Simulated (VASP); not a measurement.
Consider the following.

```yaml
crystal:
  lattice:
    - [0.00000, 1.78672, 1.78672]
    - [1.78672, 0.00000, 1.78672]
    - [1.78672, 1.78672, 0.00000]
  atoms:
    - { symbol: C, position: [0.00000, 0.00000, 0.00000] }
    - { symbol: C, position: [0.29198, 0.20802, 0.20802] }
```

Method: PBE GGA, VASP's PBE PAW potentials (set 64) (plane waves; VASP). Numerical set-up: 600 eV cut-off, 12×12×12 Γ-centred mesh, Gaussian smearing of 0.050 eV, potentials C.

Give the force on each atom (eV/Å).

```json
[
 {"atom": "C1", "Fx": "-5.246", "Fy": "0.000", "Fz": "0.000"},
 {"atom": "C2", "Fx": "5.246", "Fy": "0.000", "Fz": "0.000"}
]
```

Give the stress tensor in GPa (positive for a compressed cell).

```
3.64  0.00  0.00
0.00  8.52  5.92
0.00  5.92  8.52
```
The pressure is its mean diagonal, 6.89 GPa.

The compound is C in the diamond structure. This cell was strained or had an atom moved on purpose.
